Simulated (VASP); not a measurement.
Given:

```
PbI2
1.0
    4.61523     0.00000     0.00000
   -2.30761     3.99691     0.00000
    0.00000     0.00000    14.55332
Pb I
2 4
Direct
  0.66667   0.33333   0.50005
  0.33333   0.66667   0.00005
  0.66667   0.33333   0.87133
  0.33333   0.66667   0.37133
  0.00000   0.00000   0.12862
  0.00000   0.00000   0.62862
```

Method: r2SCAN meta-GGA, VASP's PBE PAW potentials (set 64) (plane waves; VASP). Settings: 400 eV cut-off, 5×5×2 Γ-centred mesh, Gaussian smearing of 0.050 eV, potentials Pb_d I.

Task: Estimate the energy per atom (σ→0).

Result: 
```json
{
  "energy per atom (σ→0)": "-35.896 eV/atom"
}
```

Only differences to runs with the same potentials and settings are physical.

The structure comes from a computed database's PbI2 entry (P6_3mc); how it stands against other phases isn't given here. It was relaxed first. The start is the result of an earlier pass.
